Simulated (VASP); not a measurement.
Method: PBEsol GGA, VASP's PBE PAW potentials (set 64) (plane waves; VASP 6.6.1).

Gaps are without spin-orbit coupling.

Q: Order these relaxed crystals by band gap, smallest first: ZnCdS2, P3m1 (156); CdS, Fm-3m (225); Nb2O5, C2/m (12); LiH, Fm-3m (225).

A: CdS, Fm-3m (225) (0.12 eV), ZnCdS2, P3m1 (156) (1.32 eV), Nb2O5, C2/m (12) (2.12 eV), LiH, Fm-3m (225) (2.73 eV)
